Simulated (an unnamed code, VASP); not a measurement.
# Cross-check of GeSe2 (1T-GeSe2, 1 layer) between VASP and the unnamed code

Wanted: the spread between two codes on one cell, functional and k mesh. Of the first pair: The structure shown is the start of the unnamed-code relaxation below; VASP solves that cell, so the two are compared at the walk's first step.

Main program and level: unnamed code; plane waves, with VASP 6.6.1 beside it; PBE.

### 1. Starting point

The cell holds 3 atoms: 2 Se and 1 Ge. Cell: a = 3.289 Å, b = 3.289 Å, c = 17.596 Å, α = 90.0°, β = 90.0°, γ = 120.0°. Vacuum lies along c.

### 2. The unnamed code: relaxation, PBE

The unnamed code runs on its default PAW (the set named soft_2) files.

The two programs are compared at the cell with which this relaxation starts, whose forces are those of its first step.

input.yaml

```yaml
crystal:
  lattice:
    - [3.28874, 0.0, 0.0]
    - [-1.64437, 2.8481323864, 0.0]
    - [0.0, 0.0, 17.5959427863]
  atoms:
    - { symbol: Se, position: [0.6666666667, 0.3333333333, 0.4262346207] }
    - { symbol: Ge, position: [0.0, 0.0, 0.5] }
    - { symbol: Se, position: [0.3333333333, 0.6666666667, 0.5737653793] }
kpoints:
  mp_grid: { grid: [12, 12, 1] }
hamiltonian:
  xc: pbe
scf:
  occupations: { method: fermi_dirac, width: 0.05 }
  convergence: { dr2_threshold: 1.0e-08 }
efield:
  axis: 3
  dipole_correction: true
  ramp_position: 0.97
  ramp_width: 0.04
relax:
  f_tol: 0.01
  cell: { fix: [c, alpha, beta] }
output:
  write_potential: true
  write_density: true
  volumetric_format: npy
```

Started as:

```bash
> dft run input.yaml --threads 2 --pin off --max-ram 4096MiB --backend cpu --events-out ev --progress --plain --runs-dir out
```

Numbers of over 12 decimals in the logs are rounded to 6 here.

The program printed:

```text
Warning: relax.cell: scf.convergence.dr2_threshold = 1e-8 eV is looser than the 3e-10 eV advised for a relaxation that steers and ends on the stress (1e-10 eV for each atom of the cell: 3). What an SCF threshold leaves in a stress goes as its square root, and in the free energy as the threshold itself, and one threshold admits the most on a small cell: [figures from the program's tests cut] Set scf.convergence.dr2_threshold to 3e-10 eV or tighter. The threshold is an SCF's pass mark: one that does not reach it within its budget of iterations ends unconverged, or closes short of it on a stop that the run arms, and scf.convergence.dr2_threshold's page says what that costs each kind of run
Engine: dft, aarch64-unknown-linux-gnu
Pseudopotentials: kind: paw
Pseudopotential: Se, paw, valence charge 16, recommended cutoff 420 eV (normal), Se.paw
Pseudopotential: Ge, paw, valence charge 14, recommended cutoff 420 eV (normal), Ge.paw
Functional definition: PBE
  parameter kappa = 0.804
  parameter beta = 0.066725
  exchange = pbe_x(kappa = kappa, mu = beta*pi^2/3)
  correlation = pbe_c(beta = beta)
Crystal: 3 atoms, lattice volume = 164.817 Å³
Basis set: ecut = 420 eV, 3263 PW (Γ), exchange–correlation on 48×48×240 points (8 copies of the dense FFT grid, shifted against one another)
Bands: 28, of which v1, the nominal top of the filled ones, is band 23 counted from 1 (22 counted from 0)
Symmetry: 6 space group operations
k-points: 19 of 144 (time reversal used)
Non-local potential: Se, projectors of the file, l = 0: 2, l = 1: 2, l = 2: 3, l = 3: 1
Non-local potential: Ge, projectors of the file, l = 0: 2, l = 1: 2, l = 2: 3, l = 3: 1
PAW form: soft (Blöchl's): semilocal exchange-correlation on the pseudo side does not see the compensation charge
PAW one-centre angular grid: Se, 590 points (default); XC on 64 Gauss nodes
PAW one-centre angular grid: Ge, 590 points (default); XC on 64 Gauss nodes
Initial density: superposition of atomic densities (neutral atoms: chi_scale 0, normalization atom), corrected by the library's trained network
Initial wavefunctions: pseudopotential atomic-orbital guess
Functional: x = pbe(κ = 0.804, μ = 0.219515), c = pbe(β = 0.066725)
SCF iter   1: F=—  HF=-15231.221793 eV  |F-HF|=—  |Δ(HF+E_count)|=         —  Δρ=1.84e-3  dr2=1.63e-2  ethr=1.77e-3  p=0.000 e·Å  D=4.42e-4 V/Å  ΔV_dip=-0.01 eV  dr2_dipole=8.08e-7  V_vac-E_F(+/−)=5.19/5.20 eV  ⟨swp⟩=10.1  Hψ=2830  notcnv=0
efield: sawtooth ramp at fractional position 0.9700 (set: `efield.ramp_position`, or a place that a band, a saddle search or an elastic batch's reference lends), width 0.0400; the density the first Hamiltonian is built on has a dipole p = 0.000 e·Å; the dipole correction subtracts the counter field D = 4.42e-4 V/Å, which shifts the + side's vacuum level by -0.01 eV against the − side's; the planar-averaged density in the ramp window peaks in size at 6.7e-5 e/Å³
preconditioner: auto → LDOS  [insulator: Δε(μ)=0.226 eV  Ē_g=18.835 eV  σ=0.050 eV  W_gap=0.54  n_scr=12 (ndim 8)  ℏωp=14.7 eV  f_vac=0.660  D(μ)=0.61/eV (n_scr^D=4)  ε∞_Penn≈1.6  β→1.0]
SCF iter   2: F=—  HF=-15231.228186 eV  |F-HF|=—  |Δ(HF+E_count)|=   6.39e-3  Δρ=1.80e-3  dr2=2.56e-2  ethr=3.55e-5  p=-0.000 e·Å  D=-1.89e-4 V/Å  ΔV_dip=0.00 eV  dr2_dipole=4.85e-7  V_vac-E_F(+/−)=5.47/5.46 eV  ⟨swp⟩=4.3  Hψ=1460  notcnv=0  defer=14
SCF iter   3: F=—  HF=-15231.221703 eV  |F-HF|=—  |Δ(HF+E_count)|=   6.48e-3  Δρ=3.66e-4  dr2=4.76e-4  ethr=3.55e-5  p=-0.000 e·Å  D=-5.69e-6 V/Å  ΔV_dip=0.00 eV  dr2_dipole=1.24e-9  V_vac-E_F(+/−)=5.28/5.28 eV  ⟨swp⟩=3.3  Hψ=1084  notcnv=0  defer=14
SCF iter   4: F=—  HF=-15231.221581 eV  |F-HF|=—  |Δ(HF+E_count)|=   1.22e-4  Δρ=4.56e-5  dr2=4.19e-6  ethr=1.03e-6  p=0.000 e·Å  D=5.12e-6 V/Å  ΔV_dip=-0.00 eV  dr2_dipole=1.86e-9  V_vac-E_F(+/−)=5.30/5.30 eV  ⟨swp⟩=3.1  Hψ=1040  notcnv=0  defer=14
SCF iter   5: F=—  HF=-15231.221559 eV  |F-HF|=—  |Δ(HF+E_count)|=   2.25e-5  Δρ=1.46e-5  dr2=3.39e-7  ethr=9.10e-9  p=-0.000 e·Å  D=-8.22e-6 V/Å  ΔV_dip=0.00 eV  dr2_dipole=1.43e-10  V_vac-E_F(+/−)=5.30/5.30 eV  ⟨swp⟩=2.1  Hψ=973  notcnv=0  defer=14
SCF iter   6: F=—  HF=-15231.221558 eV  |F-HF|=—  |Δ(HF+E_count)|=   3.01e-8  Δρ=3.73e-6  dr2=1.49e-8  ethr=7.37e-10  p=-0.000 e·Å  D=-4.55e-6 V/Å  ΔV_dip=0.00 eV  dr2_dipole=1.44e-11  V_vac-E_F(+/−)=5.30/5.30 eV  ⟨swp⟩=2.9  Hψ=1063  notcnv=0  defer=14
SCF iter   7: F=-15231.221559 eV  HF=-15231.221559 eV  |F-HF|=3.77e-9  |Δ(HF+E_count)|=   2.59e-8  Δρ=1.31e-6  dr2=2.07e-9  ethr=2.17e-11  p=-0.000 e·Å  D=-5.77e-6 V/Å  ΔV_dip=0.00 eV  dr2_dipole=2.17e-12  V_vac-E_F(+/−)=5.30/5.30 eV  ⟨swp⟩=9.9  Hψ=3659  notcnv=0
[...]
Crystal: 3 atoms, lattice volume = 200.293 Å³
Basis set: ecut = 420 eV, 3887 PW (Γ), exchange–correlation on 50×50×240 points (8 copies of the dense FFT grid, shifted against one another)
iter 1 solved again at ethr=4.28e-8 eV; its pass at ethr=3.10e-3 eV (dr2=1.97e-5 eV) is discarded
[...]
SCF iter   4: F=—  HF=-15233.521190 eV  |F-HF|=—  |Δ(HF+E_count)|=   8.03e-6  Δρ=1.76e-6  dr2=5.08e-9  ethr=2.17e-11  p=-0.000 e·Å  D=-2.06e-5 V/Å  ΔV_dip=0.00 eV  dr2_dipole=9.23e-14  V_vac-E_F(+/−)=5.60/5.60 eV  ⟨swp⟩=8.2  Hψ=3541  notcnv=0
SCF iter   5: F=-15233.521190 eV  HF=-15233.521190 eV  |F-HF|=2.49e-10  |Δ(HF+E_count)|=   1.35e-8  Δρ=6.08e-7  dr2=5.70e-10  ethr=1.11e-11  p=-0.000 e·Å  D=-2.06e-5 V/Å  ΔV_dip=0.00 eV  dr2_dipole=4.16e-15  V_vac-E_F(+/−)=5.60/5.60 eV  ⟨swp⟩=6.0  Hψ=3050  notcnv=0
SCF 8 converged in 5 iterations: F = -15233.521190 eV  dr2 = 5.70e-10
relax step   8: F+E_penalty+E_count = -15233.52119005 eV  Δ(F+E_penalty+E_count) = -1.328e-4 eV  max|allowed force component| = 3.477e-3 eV/Å  Δτ_max = 0.0014 Å  P = +0.005 GPa  Ω = 200.293 Å³  energy of the carried Pulay correction = -2.163e-5 eV  fix = [c, alpha, beta]  reactions: c -0.008 GPa  (5 SCF iters, accepted)
iter 1 solved again at ethr=2.31e-7 eV; its pass at ethr=3.10e-3 eV (dr2=1.06e-4 eV) is discarded
SCF iter   1: F=—  HF=-15233.520241 eV  |F-HF|=—  |Δ(HF+E_count)|=         —  Δρ=6.45e-5  dr2=1.73e-7  ethr=2.31e-7  p=-0.000 e·Å  D=-2.06e-5 V/Å  ΔV_dip=0.00 eV  dr2_dipole=2.97e-14  V_vac-E_F(+/−)=5.60/5.60 eV  ⟨swp⟩=3.5  Hψ=3719  notcnv=0
efield: sawtooth ramp at fractional position 0.9700 (set: `efield.ramp_position`, or a place that a band, a saddle search or an elastic batch's reference lends), width 0.0400; the density the first Hamiltonian is built on has a dipole p = -0.000 e·Å; the dipole correction subtracts the counter field D = -2.06e-5 V/Å, which shifts the + side's vacuum level by +0.00 eV against the − side's; the planar-averaged density in the ramp window peaks in size at 2.7e-5 e/Å³
preconditioner: auto → LDOS  [insulator: Δε(μ)=0.113 eV  Ē_g=9.933 eV  σ=0.050 eV  W_gap=0.51  n_scr=40 (ndim 8)  ℏωp=10.5 eV  f_vac=0.640  D(μ)=1.14/eV (n_scr^D=4)  ε∞_Penn≈2.1  β→1.0]
SCF iter   2: F=—  HF=-15233.521212 eV  |F-HF|=—  |Δ(HF+E_count)|=   9.71e-4  Δρ=8.72e-7  dr2=1.71e-9  ethr=2.17e-11  p=-0.000 e·Å  D=-2.04e-5 V/Å  ΔV_dip=0.00 eV  dr2_dipole=2.92e-14  V_vac-E_F(+/−)=5.60/5.60 eV  ⟨swp⟩=10.6  Hψ=4423  notcnv=0
SCF iter   3: F=-15233.521212 eV  HF=-15233.521212 eV  |F-HF|=2.55e-10  |Δ(HF+E_count)|=  8.91e-10  Δρ=3.98e-7  dr2=5.25e-10  ethr=3.72e-12  p=-0.000 e·Å  D=-2.05e-5 V/Å  ΔV_dip=0.00 eV  dr2_dipole=7.24e-14  V_vac-E_F(+/−)=5.60/5.60 eV  ⟨swp⟩=6.1  Hψ=3181  notcnv=0
SCF 9 converged in 3 iterations: F = -15233.521212 eV  dr2 = 5.25e-10
relax step   9: F+E_penalty+E_count = -15233.52121200 eV  Δ(F+E_penalty+E_count) = -2.195e-5 eV  max|allowed force component| = 3.481e-3 eV/Å  Δτ_max = 0.0000 Å  P = +0.005 GPa  Ω = 200.293 Å³  fix = [c, alpha, beta]  reactions: c -0.008 GPa  stress off target by 1.21e-2 GPa on what of the cell is left free  SCF on the basis re-selected at this cell (its energy is not comparable with the rows above)  (3 SCF iters)
basis re-selected at this cell: Δ(F+E_penalty+E_count) = -2.195e-5 eV, ΔP = -0.000 GPa vs the last step (what re-selecting the basis moved, of the pressure what is left beyond the Pulay correction that the steps carried, after the strain that the cell walked since its last selection, with what the two solves' SCF thresholds leave and, on support functions, any second-order correction that the steps lacked; it is no m [...]
SCF converged after 3 iterations
Free energy (F): -15233.521212 eV
Harris-Foulkes:  -15233.521212 eV  (|F-HF|=2.55e-10)
Internal energy: -15233.512302 eV  (E = F + TS)
E sigma→0 (E₀):  -15233.516757 eV
Entropy (-TS):   -0.008910 eV (-2.970 meV/atom)
Fermi energy:    -0.821056 eV
Dipole field:    D = -0.000021 V/Å  (p = -0.000023 e·Å, saw-weighted, corrected)
Work function:   Φ+ = 5.5968 eV   Φ− = 5.5965 eV
Levels:          The Fermi level and band energies are counted from a zero that moves with the ramp; work functions are not
--- Per-component energies (eV) ---
  E_band       = -1317.677768
  E_kinetic    = 346.950544
  E_local      = -33501.295733  (includes V_loc(G=0)·N_el)
  E_nonlocal   = -771.701922
  E_hartree    = 16372.635583
  E_xc         = -282.796470
  E_vxc        = -259.440450  (∫ρ·V_xc dr)
  E_paw        = -5843.949769  (= ΣΔE_a)
  E_vpaw       = 122.536864  (= ΣTr[D̂ρ^β])
  E_aug_tail   = -0.000844  (compensation charges beyond the density's cutoff)
  E_efield     = 0.000000  (sawtooth field / dipole correction)
  E_vefield    = 0.000169  (∫n·V_field dr)
  E_ewald      = 8446.646307
  E_smearing   = -0.008910  (= −TS)
  E_closure    = 0.000000  (closes the sum)
  Σ components = -15233.521212   (vs F -15233.521212, Δ=0.00e0)
--- Forces (eV/Å), atoms counted from 1 ---
  atom   1  Se     0.00000000     0.00000000     0.00348101
  atom   2  Ge    -0.00000000    -0.00000000     0.00000049
  atom   3  Se    -0.00000000     0.00000000    -0.00348143
  max |Σ_I F_I| component: 7.42e-8 eV/Å
--- Stress (GPa, compression-positive) ---
        0.012100      -0.000000      -0.000000
       -0.000000       0.012100      -0.000000
        0.000000      -0.000000      -0.008418
  P = ⅓ Tr σ = 0.0053 GPa (0.053 kbar)
--- Band table (eV; the first three rows and the last of 19) ---
  k-point 0: bands = [... 19 lower, -1.4264, -1.4264, -0.9868, -0.9868, 0.2915, 2.3082, 3.2299, 3.2299, ... 1 higher]
  k-point 1: bands = [... 19 lower, -2.2763, -1.7466, -1.4336, -0.8708, 0.8125, 2.7128, 3.2072, 3.4009, ... 1 higher]
  k-point 2: bands = [... 19 lower, -2.4559, -2.2744, -2.1461, -0.8651, 0.9813, 2.8181, 3.8124, 4.0886, ... 1 higher]
  k-point 18: bands = [... 19 lower, -5.1697, -4.8386, -2.0372, -2.0372, 0.2874, 4.2206, 4.2206, 5.2359, ... 1 higher]
--- Relaxed structure (7 steps of the walk, 7 accepted, 2 SCFs on fresh bases) ---
  F+E_penalty+E_count = -15233.52121200 eV   max|allowed force component| = 3.481e-3 eV/Å   (the final SCF, on the basis selected at the relaxed cell)
  cell:  # Å, volume = 200.2928 Å³
    - [3.625443, 0.0, 0]
    - [-1.812722, 3.139726, 0]
    - [0, 0, 17.5959427863]
  atoms:
    - { symbol: Se, position: [0.666667, 0.333333, 0.413704] }
    - { symbol: Ge, position: [0, 0, 0.500000] }
    - { symbol: Se, position: [0.333333, 0.666667, 0.586295] }
```

The job ended after 36 s (2 threads of Arm Neoverse V1, shared host; peak memory 0.46 GiB).

### 3. VASP: single point, PBE, start cell, pair 1

The same cell, functional, mesh and smearing now go to VASP, with its own data sets.

Lines of VASP's logs that name or quote its potential files are left out.

INCAR

```
SYSTEM = GeSe2
PREC = Accurate
ENCUT = 410
EDIFF = 1E-06
NELM = 120
ISMEAR = -1
SIGMA = 0.05
LREAL = .FALSE.
ALGO = Normal
GGA = PE
NBANDS = 19
LORBIT = 11
LWAVE = .FALSE.
LCHARG = .FALSE.
ISIF = 2
LDIPOL = .TRUE.
IDIPOL = 3
DIPOL = 0.5 0.5 0.5
LVHAR = .TRUE.
LASPH = .TRUE.
GGA_COMPAT = .FALSE.
NELMDL = -8
```

POSCAR

```
GeSe2
1.0
    3.2887400000      0.0000000000      0.0000000000
   -1.6443700000      2.8481320000      0.0000000000
    0.0000000000      0.0000000000     17.5959430000
Se Ge
2 1
Direct
    0.6666666081      0.3333332163      0.4262346156
    0.3333333919      0.6666667837      0.5737653844
    0.0000000000      0.0000000000      0.4999999716
```

KPOINTS

```
Automatic mesh
0
Gamma
12 12 1
0 0 0
```

Potentials, in the order of the species: Se and Ge_d (PBE family, release 64).

Started as:

```bash
> mpirun -np 1 vasp_std
```

The program printed:

```text
[banner, memory and clock lines left out]
running    1 mpi-ranks, on    1 nodes
 distrk:  each k-point on    1 cores,    1 groups
 distr:  one band on    1 cores,    1 groups

 POSCAR found type information on POSCAR SeGe
 POSCAR found :  2 types and       3 ions
 LDA part: xc-table for (Slater+PW92), standard interpolation
 POSCAR, INCAR and KPOINTS ok, starting setup
 FFT: planning ... GRIDC
 FFT: planning ... GRID_SOFT
 FFT: planning ... GRID
 WAVECAR not read
 entering main loop
       N       E                     dE             d eps       ncg     rms          rms(c)
DAV:   1     0.210756640308E+03    0.21076E+03   -0.11010E+04   752   0.140E+03
DAV:   2     0.165670031982E+02   -0.19419E+03   -0.18789E+03   925   0.359E+02
DAV:   3    -0.904299505491E+01   -0.25610E+02   -0.25304E+02  1008   0.122E+02
DAV:   4    -0.981509390369E+01   -0.77210E+00   -0.77053E+00  1011   0.253E+01
DAV:   5    -0.983654408755E+01   -0.21450E-01   -0.21448E-01  1056   0.363E+00
DAV:   6    -0.983691562704E+01   -0.37154E-03   -0.37154E-03  1042   0.377E-01
DAV:   7    -0.983692759745E+01   -0.11970E-04   -0.11970E-04  1108   0.655E-02
DAV:   8    -0.983692796334E+01   -0.36588E-06   -0.36563E-06   957   0.102E-02    0.817E+00
DAV:   9    -0.963159462276E+01    0.20533E+00   -0.22207E-01  1047   0.499E+00    0.505E+00
DAV:  10    -0.956836210233E+01    0.63233E-01   -0.28462E-01   925   0.291E+00    0.543E-01
DAV:  11    -0.956343050039E+01    0.49316E-02   -0.31639E-02   928   0.198E+00    0.237E-01
DAV:  12    -0.956336329603E+01    0.67204E-04   -0.13378E-03  1003   0.428E-01    0.101E-01
DAV:  13    -0.956328627458E+01    0.77021E-04   -0.17567E-04  1138   0.198E-01    0.530E-02
DAV:  14    -0.956322806382E+01    0.58211E-04   -0.11264E-04   985   0.714E-02    0.250E-02
DAV:  15    -0.956326445248E+01   -0.36389E-04   -0.82980E-06   894   0.244E-02    0.175E-02
DAV:  16    -0.956339441430E+01   -0.12996E-03   -0.50163E-05   790   0.242E-02    0.763E-03
DAV:  17    -0.956343389234E+01   -0.39478E-04   -0.54664E-06   817   0.891E-03    0.628E-03
DAV:  18    -0.956346397317E+01   -0.30081E-04   -0.27239E-06   804   0.109E-02    0.226E-03
DAV:  19    -0.956347759864E+01   -0.13625E-04   -0.59548E-07   819   0.629E-03    0.203E-03
DAV:  20    -0.956350660949E+01   -0.29011E-04   -0.11611E-06   732   0.647E-03    0.185E-03
DAV:  21    -0.956351090004E+01   -0.42906E-05   -0.12640E-07   862   0.338E-03    0.978E-04
DAV:  22    -0.956351481263E+01   -0.39126E-05   -0.26341E-07   734   0.249E-03    0.195E-04
DAV:  23    -0.956351525123E+01   -0.43860E-06   -0.17931E-08   793   0.825E-04
   1 F= -.95635153E+01 E0= -.95609365E+01  d E =-.515755E-02
```

(Continued in part 2 of 2.)

[Lines on the potential files, build, host, timing and source positions are cut from VASP's logs without a mark.]

[Logs are printed without paths, hosts, clocks, repeated set-up lines and the standing remarks that a program may print on its own settings, such as how far it seeks lower states.]

[Hosts, paths, dates, database ids (printed as entryN), source tags and the programs' standing remarks are cut or masked in the printed files.]

[VASP runs that did not converge can be left out without a line of their own.]
